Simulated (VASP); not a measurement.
Computed with vdW-DF2, VASP's PBE PAW potentials (set 64) (plane waves; VASP 6.6.1).

A VASP calculation is set up with these files.

File KPOINTS:
```
k-points along high-symmetry lines
10
Line-mode
Reciprocal
  0.000000   0.000000   0.000000 ! GAMMA
  0.500000  -0.000000   0.000000 ! M

  0.500000  -0.000000   0.000000 ! M
  0.333333   0.333333   0.000000 ! K

  0.333333   0.333333   0.000000 ! K
  0.000000   0.000000   0.000000 ! GAMMA

  0.000000   0.000000   0.000000 ! GAMMA
  0.000000   0.000000   0.500000 ! A

  0.000000   0.000000   0.500000 ! A
  0.500000  -0.000000   0.500000 ! L

  0.500000  -0.000000   0.500000 ! L
  0.333333   0.333333   0.500000 ! H

  0.333333   0.333333   0.500000 ! H
  0.000000   0.000000   0.500000 ! A

  0.500000  -0.000000   0.500000 ! L
  0.500000  -0.000000   0.000000 ! M

  0.333333   0.333333   0.500000 ! H
  0.333333   0.333333   0.000000 ! K
```

**POSCAR**
```
ZrS2
1
    1.8899575511    -3.2735025270     0.0000000000
    1.8899575511     3.2735025270     0.0000000000
    0.0000000000     0.0000000000     6.0286112911
Zr S
1 2
Direct
  0.0000000000   0.0000000000   0.0000000000
  0.3333330000   0.6666670000   0.2406077012
  0.6666670000   0.3333330000   0.7593922988
```

INCAR:
```
AGGAC = 0.0
ALGO = Normal
EDIFF = 1E-7
ENCUT = 520
GGA = ML
ICHARG = 11
ISMEAR = 0
LASPH = T
LCHARG = F
LMAXMIX = 4
LORBIT = 11
LREAL = F
LUSE_VDW = T
LWAVE = F
NELM = 100
PREC = Accurate
SIGMA = 0.05
SYSTEM = ZrS2
ZAB_VDW = -1.8867
```

POTCAR, in this order: Zr_sv S (PBE.64 set). Program: vasp_std. Read from the step before: CHGCAR.

The run wrote:

OSZICAR:
```
       N       E                     dE             d eps       ncg     rms          rms(c)
DAV:   1     0.182633153683E+03    0.18263E+03   -0.12216E+04  2888   0.137E+03
DAV:   2    -0.419765287515E+01   -0.18683E+03   -0.18501E+03  3912   0.314E+02
DAV:   3    -0.142271693183E+02   -0.10030E+02   -0.99681E+01  5136   0.660E+01
DAV:   4    -0.144495252222E+02   -0.22236E+00   -0.22228E+00  3944   0.904E+00
DAV:   5    -0.144567040710E+02   -0.71788E-02   -0.71786E-02  4616   0.125E+00
DAV:   6    -0.144568178750E+02   -0.11380E-03   -0.11380E-03  3848   0.177E-01
DAV:   7    -0.144568214718E+02   -0.35968E-05   -0.35968E-05  4608   0.237E-02
DAV:   8    -0.144568215261E+02   -0.54261E-07   -0.54258E-07  3896   0.357E-03
   1 F= -.14456822E+02 E0= -.14456822E+02  d E =-.934502E-26
```

File OUTCAR:
```
 val. band max:        3.7271015120   @ k =   0.0370   0.0370   0.0000

 cond. band min:       4.7984110267   @ k =   0.5000   0.0000   0.5000



 k-point     1 :       0.0000    0.0000    0.0000
  band No.  band energies     occupation
      1     -45.8270      2.00000
      2     -23.7304      2.00000
      3     -23.6353      2.00000
      4     -23.6353      2.00000
      5      -8.6746      2.00000
      6      -7.4392      2.00000
      7      -0.2103      2.00000
      8       1.0514      2.00000
      9       1.0514      2.00000
     10       3.5234      2.00000
     11       3.5234      2.00000
     12       3.7173      2.00000
     13       5.2189      0.00000
     14       5.2189      0.00000
     15       6.0090      0.00000
     16       8.3563      0.00000

 k-point     2 :       0.0556    0.0000    0.0000
  band No.  band energies     occupation
      1     -45.8266      2.00000
      2     -23.7293      2.00000
      3     -23.6406      2.00000
      4     -23.6365      2.00000
      5      -8.6480      2.00000
      6      -7.4462      2.00000
      7      -0.1716      2.00000
      8       1.0278      2.00000
      9       1.0690      2.00000
     10       3.3236      2.00000
     11       3.4398      2.00000
     12       3.7253      2.00000
     13       5.2652      0.00000
     14       5.3154      0.00000
     15       6.0351      0.00000
     16       8.2557      0.00000

 k-point     3 :       0.1111    0.0000    0.0000
  band No.  band energies     occupation
      1     -45.8256      2.00000
      2     -23.7262      2.00000
      3     -23.6559      2.00000
      4     -23.6398      2.00000
      5      -8.5705      2.00000
      6      -7.4664      2.00000
      7      -0.0584      2.00000
      8       0.9703      2.00000
      9       1.1185      2.00000
     10       2.8453      2.00000
     11       3.2421      2.00000
     12       3.7227      2.00000
     13       5.3143      0.00000
     14       5.5474      0.00000
...
```

The density is held fixed in this step, so its total energy and stress have no physical meaning.

The compound is ZrS2 in the 1T layered structure. It was relaxed first, which changed the volume by +10 %.
